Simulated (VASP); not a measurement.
Input:

```
CELL_PARAMETERS angstrom
      5.50492     0.00000     0.00000
      0.00000     3.89256     0.00000
      0.00000     0.00000    26.82884
ATOMIC_POSITIONS crystal
  Ga 0.00000 0.00000 0.68136
  Ga 0.50000 0.50000 0.60882
  Ga 0.00000 0.00000 0.53627
  Ga 0.50000 0.50000 0.46373
  Ga 0.00000 0.00000 0.39118
  Ga 0.50000 0.50000 0.31864
  P  0.25000 0.00000 0.60882
  P  0.75000 0.50000 0.68136
  P  0.25000 0.00000 0.46373
  P  0.75000 0.50000 0.53627
  P  0.25000 0.00000 0.31864
  P  0.75000 0.50000 0.39118
```

These are PBE GGA, VASP's PBE PAW potentials (set 64) (plane waves; VASP) values and carry that method's errors. Run with PREC = Normal, EDIFF = 1E-5, 400 eV cut-off, 4×5×1 Γ-centred mesh, Gaussian smearing of 0.050 eV, potentials Ga_d P.

Q: The ions are relaxed. Predict the relaxed structure.

A: 
```
CELL_PARAMETERS angstrom
      5.50492     0.00000     0.00000
      0.00000     3.89256     0.00000
      0.00000     0.00000    26.82884
ATOMIC_POSITIONS crystal
  Ga 0.94599 0.00000 0.66583
  Ga 0.51845 0.50000 0.61245
  Ga 0.01560 0.00000 0.53480
  Ga 0.51560 0.50000 0.46520
  Ga 0.01845 0.00000 0.38755
  Ga 0.44599 0.50000 0.33417
  P  0.26773 0.00000 0.60817
  P  0.73873 0.50000 0.68951
  P  0.26350 0.00000 0.46230
  P  0.76350 0.50000 0.53770
  P  0.23873 0.00000 0.31049
  P  0.76773 0.50000 0.39183
```

Q: How much energy does the relaxation gain?

A: The energy (σ→0) changes by -113.7 meV/atom, in 19 ionic steps.

```csv
step,E(σ→0) (eV),max force (eV/Å),pressure (GPa),volume (Å³)
1,-51.3557,1.888,-0.49,574.89
2,-51.8556,1.412,-0.41,574.89
3,-52.2285,0.932,-0.25,574.89
4,-52.5188,0.595,-0.45,574.89
5,-52.6278,0.426,-0.49,574.89
6,-52.6753,0.283,-0.49,574.89
7,-52.6754,0.274,-0.54,574.89
8,-52.6963,0.211,-0.48,574.89
9,-52.7029,0.181,-0.46,574.89
10,-52.7144,0.101,-0.42,574.89
11,-52.7150,0.129,-0.43,574.89
12,-52.7182,0.044,-0.41,574.89
13,-52.7182,0.041,-0.41,574.89
14,-52.7191,0.032,-0.41,574.89
15,-52.7192,0.033,-0.40,574.89
16,-52.7193,0.040,-0.40,574.89
17,-52.7193,0.035,-0.40,574.89
18,-52.7193,0.037,-0.40,574.89
19,-52.7196,0.027,-0.36,574.89
```

The cell is a thin slab with vacuum, built from GaP (zinc blende): (110) face.
